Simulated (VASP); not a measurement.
# YBRh3 (Pm-3m) in VASP: notebook

The runs below take YBRh3 through single point, relaxation of cell and atoms, with PBEsol.

Program: VASP 6.6.1. These are calculated values, not measurements. Logs are shortened: lines on timing, memory, paths and dates and some standing lists are left out, and cuts for length are marked.

## 1. The cell of the first run

It takes space group Pm-3m (No. 221, cubic). The conventional cell has a = 4.177 Å, b = 4.177 Å, c = 4.177 Å, α = 90.00°, β = 90.00°, γ = 90.00°. Y (site symmetry m-3m) has 12 Rh at 2.95 Å and 8 B at 3.62 Å within 3.9 Å. B (site symmetry m-3m) has 6 Rh at 2.09 Å within 2.8 Å. Rh (site symmetry 4/mmm) has 2 B at 2.09 Å within 2.8 Å.

## 2. Single point, PBEsol

INCAR reads:

```
  PREC = Accurate
  ENCUT = 520
  EDIFF = 1E-6
  ISMEAR = -1
  SIGMA = 0.1
  LREAL = False
  LASPH = True
  NELM = 60
  ALGO = Normal
  ISIF = 2
  LWAVE = False
  LCHARG = False
  GGA = PS
  NBANDS = 38
```

KPOINTS reads:

```
regular mesh
0
Gamma
  4 4 4
```

POSCAR reads:

```
YBRh3
1.0
    4.1768836732      0.0000000000      0.0000000000
    0.0000000000      4.1768836732      0.0000000000
    0.0000000000      0.0000000000      4.1768836732
Y B Rh
1 1 3
Direct
    0.0000000000      0.0000000000      0.0000000000
    0.5000000000      0.5000000000      0.5000000000
    0.5000000000      0.5000000000      0.0000000000
    0.0000000000      0.5000000000      0.5000000000
    0.5000000000      0.0000000000      0.5000000000
```

Potentials or basis: VASP PAW PBE potentials, release 64 (Y_sv, B, Rh_pv).

On the command line:

```bash
> cat potpaw_PBE.64/Y_sv/POTCAR potpaw_PBE.64/B/POTCAR potpaw_PBE.64/Rh_pv/POTCAR > POTCAR
> mpirun -np 1 vasp_std > vasp.out
```

OUTCAR:

```text
PREC = Accurate
   ENCUT = 520
   EDIFF = 1E-6
   ISMEAR = -1
   LREAL = False
   LASPH = True
   NELM = 60
   ISIF = 2
   GGA = PS

 ion  position               nearest neighbor table
   1  0.000  0.000  0.000-   3 2.95   4 2.95   5 2.95   4 2.95   5 2.95   3 2.95   4 2.95   4 2.95
                             3 2.95   5 2.95   5 2.95   3 2.95
   2  0.500  0.500  0.500-   3 2.09   4 2.09   5 2.09   3 2.09   5 2.09   4 2.09
   3  0.500  0.500  0.000-   2 2.09   2 2.09   4 2.95   5 2.95   1 2.95   4 2.95   5 2.95   1 2.95
                             5 2.95   5 2.95   1 2.95   4 2.95   4 2.95   1 2.95
   4  0.000  0.500  0.500-   2 2.09   2 2.09   3 2.95   5 2.95   1 2.95   3 2.95   1 2.95   5 2.95
                             1 2.95   1 2.95   3 2.95   5 2.95   3 2.95   5 2.95
   5  0.500  0.000  0.500-   2 2.09   2 2.09   3 2.95   4 2.95   1 2.95   3 2.95   1 2.95   3 2.95
                             4 2.95   3 2.95   1 2.95   4 2.95   1 2.95   4 2.95

  LATTYP: Found a simple cubic cell.
 ALAT       =     4.1768836732

  Lattice vectors:

 A1 = (   4.1768836732,   0.0000000000,   0.0000000000)
 A2 = (   0.0000000000,   4.1768836732,   0.0000000000)
 A3 = (   0.0000000000,   0.0000000000,   4.1768836732)

Analysis of symmetry for initial positions (statically):
=====================================================================
 Subroutine PRICEL returns:
 Original cell was already a primitive cell.

 Routine SETGRP: Setting up the symmetry group for a
 simple cubic supercell.

 Subroutine GETGRP returns: Found 48 space group operations
 (whereof 48 operations were pure point group operations)
 out of a pool of 48 trial point group operations.

The static configuration has the point symmetry O_h .

Analysis of symmetry for dynamics (positions and initial velocities):
=====================================================================
 Subroutine PRICEL returns:
 Original cell was already a primitive cell.

 Routine SETGRP: Setting up the symmetry group for a
 simple cubic supercell.

 Subroutine GETGRP returns: Found 48 space group operations
 (whereof 48 operations were pure point group operations)
 out of a pool of 48 trial point group operations.

The dynamic configuration has the point symmetry O_h .

 Subroutine INISYM returns: Found 48 space group operations
 (whereof 48 operations are pure point group operations),
 and found     1 'primitive' translations

----------------------------------------------------------------------------------------

                                     Primitive cell

  volume of cell :      72.8714

  direct lattice vectors                    reciprocal lattice vectors
     4.176883673  0.000000000  0.000000000     0.239412940  0.000000000  0.000000000
     0.000000000  4.176883673  0.000000000     0.000000000  0.239412940  0.000000000
     0.000000000  0.000000000  4.176883673     0.000000000  0.000000000  0.239412940

  length of vectors
     4.176883673  4.176883673  4.176883673     0.239412940  0.239412940  0.239412940

  position of ions in fractional coordinates (direct lattice)
     0.000000000  0.000000000  0.000000000
     0.500000000  0.500000000  0.500000000
     0.500000000  0.500000000  0.000000000
     0.000000000  0.500000000  0.500000000
     0.500000000  0.000000000  0.500000000

  ion indices of the primitive-cell ions
   primitive index   ion index
                 1           1
                 2           2
                 3           3
                 4           4
                 5           5

----------------------------------------------------------------------------------------

 KPOINTS: regular mesh

Automatic generation of k-mesh.
 Grid dimensions read from file:
 generate k-points for:    4    4    4

 Generating k-lattice:

  Cartesian coordinates                     Fractional coordinates (reciprocal lattice)
     0.059853235  0.000000000  0.000000000     0.250000000  0.000000000  0.000000000
     0.000000000  0.059853235  0.000000000     0.000000000  0.250000000  0.000000000
     0.000000000  0.000000000  0.059853235     0.000000000  0.000000000  0.250000000

  Length of vectors
     0.059853235  0.059853235  0.059853235

  Shift w.r.t. Gamma in fractional coordinates (k-lattice)
     0.000000000  0.000000000  0.000000000

 Subroutine IBZKPT returns following result:
 ===========================================

 Found     10 irreducible k-points:

 Following reciprocal coordinates:
            Coordinates               Weight
  0.000000  0.000000  0.000000      1.000000
  0.250000  0.000000  0.000000      6.000000
  0.500000  0.000000  0.000000      3.000000
  0.250000  0.250000  0.000000     12.000000
  0.500000  0.250000  0.000000     12.000000
  0.500000  0.500000  0.000000      3.000000
  0.250000  0.250000  0.250000      8.000000
  0.500000  0.250000  0.250000     12.000000
  0.500000  0.500000  0.250000      6.000000
  0.500000  0.500000  0.500000      1.000000
   k-points           NKPTS =     10   k-points in BZ     NKDIM =     10   number of bands    NBANDS=     38
   number of dos      NEDOS =    301   number of ions     NIONS =      5
   total plane-waves  NPLWV =  32768
   dimension x,y,z NGX =    32 NGY =   32 NGZ =   32
   dimension x,y,z NGXF=    64 NGYF=   64 NGZF=   64
   ions per type =               1   1   3
   NGX,Y,Z   is equivalent  to a cutoff of  12.74, 12.74, 12.74 a.u.
   NGXF,Y,Z  is equivalent  to a cutoff of  25.47, 25.47, 25.47 a.u.
 SYSTEM =  unknown system
   PREC   = accura    normal or accurate (medium, high low for compatibility)
   ISTART =      0    job   : 0-new  1-cont  2-samecut
   ICHARG =      2    charge: 1-file 2-atom 10-const
   ISPIN  =      1    spin polarized calculation?
   LNONCOLLINEAR =      F non collinear calculations
   LSORBIT =      F    spin-orbit coupling
   LASPH  =      T    aspherical Exc in radial PAW
   ENCUT  =  520.0 eV  38.22 Ry    6.18 a.u.   7.77  7.77  7.77*2*pi/ulx,y,z
   NELM   =     60;   NELMIN=  2; NELMDL= -5     # of ELM steps
   EDIFF  = 0.1E-05   stopping-criterion for ELM
   LREAL  =      F    real-space projection
   EDIFFG = 0.1E-04   stopping-criterion for IOM
   NSW    =      0    number of steps for IOM
   IBRION =     -1    ionic relax: 0-MD 1-quasi-New 2-CG
   NFREE  =      0    steps in history (QN), initial steepest desc. (CG)
   ISIF   =      2    stress and relaxation
   ISYM   =      2    0-nonsym 1-usesym 2-fastsym
   POTIM  = 0.5000    time-step for ionic-motion
   TEBEG  =    0.0;   TEEND  =   0.0 temperature during run
   PSTRESS=    0.0 pullay stress
   NELECT =      59.0000    total number of electrons
   NUPDOWN=      -1.0000    fix difference up-down
   EMIN   =  10.00;   EMAX   =-10.00  energy-range for DOS
   EFERMI =   0.00;   METHOD = LEGACY
   ISMEAR =    -1;   SIGMA  =   0.10  broadening in eV -4-tet -1-fermi 0-gaus
   EFERMI_NEDOS =   21; number of points for ismear=-14 and -15
   IALGO  =     38    algorithm
   IMIX   =      4    mixing-type and parameters
     AMIX     =   0.40;   BMIX     =  1.00
     AMIX_MAG =   1.60;   BMIX_MAG =  1.00
  volume/ion in A,a.u.               =      14.57        98.35
  Fermi-wavevector in a.u.,A,eV,Ry     =   1.525831  2.883403 31.676546  2.328160
  Thomas-Fermi vector in A             =   2.633948
   LORBIT       =      0    0 simple, 1 ext, 2 COOP (PROOUT), +10 PAW based schemes
   GGA     = PS    functional components
   LHFCALC =     F    Hartree Fock is set to
   AEXX    =    0.0000 exact exchange contribution
   IVDW    =     0    specifies the selected vdW correction
   LEPSILON=     F    determine dielectric tensor
   LRPA    =     F    only Hartree local field effects (RPA)
 non-spin polarized calculation
  energy-cutoff  :      520.00
  volume of cell :       72.87
 maximum number of plane-waves:      1986
 NGX is ok and might be reduce to    32
   NGX = 15   NGY = 15   NGZ = 15

 number of electron      58.9999992 magnetization

 Free energy of the ion-electron system (eV)
  ---------------------------------------------------
  ext. energy  EPLUGINS =         0.00000000
  ---------------------------------------------------
  free energy    TOTEN  =       -42.24243997 eV

  energy without entropy =      -42.16360212  energy(sigma->0) =      -42.20302105

 E-fermi :   8.2859     XC(G=0): -12.8172

 val. band max:        8.2090042325   @ k =   0.5000   0.2500   0.2500
 cond. band min:       8.3942390904   @ k =   0.5000   0.5000   0.5000
 fundamental gap:      0.1852348580
 Fermi energy:         8.2858946665

 k-point     1 :       0.0000    0.0000    0.0000
  band No.  band energies     occupation
      1     -38.0784      2.00000
      2     -38.0784      2.00000
      3     -38.0784      2.00000
      4     -37.5801      2.00000
      5     -37.5801      2.00000
      6     -37.5801      2.00000
[... 30 lines left out ...]
     37      14.2787      0.00000
     38      15.9015      0.00000

 k-point     2 :       0.2500    0.0000    0.0000
  band No.  band energies     occupation
      1     -38.0731      2.00000
      2     -38.0731      2.00000
      3     -38.0678      2.00000
      4     -37.5941      2.00000
      5     -37.5824      2.00000
      6     -37.5824      2.00000
[... 30 lines left out ...]
     37      14.1477      0.00000
     38      15.3113      0.00000

 k-point     3 :       0.5000    0.0000    0.0000
  band No.  band energies     occupation
      1     -38.0678      2.00000
      2     -38.0678      2.00000
      3     -38.0566      2.00000
      4     -37.6087      2.00000
      5     -37.5865      2.00000
      6     -37.5865      2.00000
[... 30 lines left out ...]
     37      14.0356      0.00000
[... 207 lines left out ...]
 k-point     9 :       0.5000    0.5000    0.2500
  band No.  band energies     occupation
      1     -38.2056      2.00000
      2     -37.9991      2.00000
      3     -37.9628      2.00000
      4     -37.6737      2.00000
      5     -37.6468      2.00000
      6     -37.6468      2.00000
[... 30 lines left out ...]
     37      14.5192      0.00000
     38      15.0847      0.00000

 k-point    10 :       0.5000    0.5000    0.5000
  band No.  band energies     occupation
      1     -38.2403      2.00000
      2     -37.9628      2.00000
      3     -37.9628      2.00000
      4     -37.6716      2.00000
      5     -37.6716      2.00000
      6     -37.6716      2.00000
[... 30 lines left out ...]
     37      13.8785      0.00000
     38      15.9979      0.00000

------------------------ aborting loop because EDIFF is reached ----------------------------------------

  FORCE on cell =-STRESS in cart. coord.  units (eV):
  Direction    XX          YY          ZZ          XY          YZ          ZX
  --------------------------------------------------------------------------------------
  -------------------------------------------------------------------------------------
  Total       -1.7521733     -1.7521733     -1.7521733     -0.0000000     -0.0000000      0.0000000
  in kB      -38.5239214    -38.5239214    -38.5239214     -0.0000000     -0.0000000      0.0000000
  external PRESSURE =     -38.5239214 kB  Pullay stress =       0.0000000 kB

 VOLUME and BASIS-vectors are now :
 -----------------------------------------------------------------------------
  energy-cutoff  :      520.00
  volume of cell :       72.87
      direct lattice vectors                 reciprocal lattice vectors
     4.176883673  0.000000000  0.000000000     0.239412940  0.000000000  0.000000000
     0.000000000  4.176883673  0.000000000     0.000000000  0.239412940  0.000000000
     0.000000000  0.000000000  4.176883673     0.000000000  0.000000000  0.239412940

 POSITION                                       TOTAL-FORCE (eV/Angst)
 -----------------------------------------------------------------------------------
      0.00000      0.00000      0.00000         0.000000      0.000000      0.000000
      2.08844      2.08844      2.08844         0.000000      0.000000      0.000000
      2.08844      2.08844      0.00000         0.000000      0.000000      0.000000
      0.00000      2.08844      2.08844         0.000000      0.000000      0.000000
      2.08844      0.00000      2.08844         0.000000      0.000000      0.000000
 -----------------------------------------------------------------------------------
    total drift:                                0.000000     -0.000000     -0.000000

  FREE ENERGIE OF THE ION-ELECTRON SYSTEM (eV)
  ---------------------------------------------------
  free  energy   TOTEN  =       -42.2424399704 eV

  energy  without entropy=      -42.1636021221  energy(sigma->0) =      -42.20302105
```

It took 22 s on 1 thread of Intel Xeon Platinum 8259CL at 2.50GHz (Skylake/Cascade Lake), shared host; peak memory 0.19 GiB.

What came out:

| Item | Value |
| --- | --- |
| Free energy | -42.2424 eV |
| Pressure | -3.9 GPa |
| Band gap on the k mesh | zero (an odd number of electrons rules out a gap without spin polarisation) |

Caveat: the k points lie up to 0.38 Å⁻¹ apart, too coarse for converged energies and pressures of a metal; the PAW data sets were made with another functional, which shifts forces and pressure a little.

(Continued in part 2 of 2.)

The gap in the log of VASP goes by the Fermi energy; the results here count the filled bands.